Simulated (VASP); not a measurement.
Input:

```xyz
3
Lattice="0.0000 3.0661 2.9619 3.0684 0.0000 2.9619 3.0684 3.0661 0.0000" Properties=species:S:1:pos:R:3 pbc="T T T"
Li     1.5342     1.5330     1.4809
Li     4.6025     4.5991     4.4428
Se     0.0711     0.0000     0.0000
```

These are PBE GGA, VASP's PBE PAW potentials (set 64) (plane waves; VASP) values and carry that method's errors. Numerical set-up: 520 eV cut-off, 6×6×6 Γ-centred mesh, Gaussian smearing of 0.050 eV, potentials Li_sv Se.

Q: Give the force on each atom (eV/Å).

A: 
```
atom      Fx     Fy     Fz
----  ------  -----  -----
Li1    0.103  0.000  0.000
Li2    0.103  0.000  0.000
Se3   -0.206  0.000  0.000
```

Q: Give the stress tensor in GPa (positive for a compressed cell).

A: 
```
-1.47   0.00   0.00
 0.00  -1.38   0.00
 0.00   0.00   0.26
```
The pressure is its mean diagonal, -0.86 GPa.

The compound is Li2Se in the antifluorite structure. The cell was not relaxed at this level, atoms are displaced from their ideal sites.
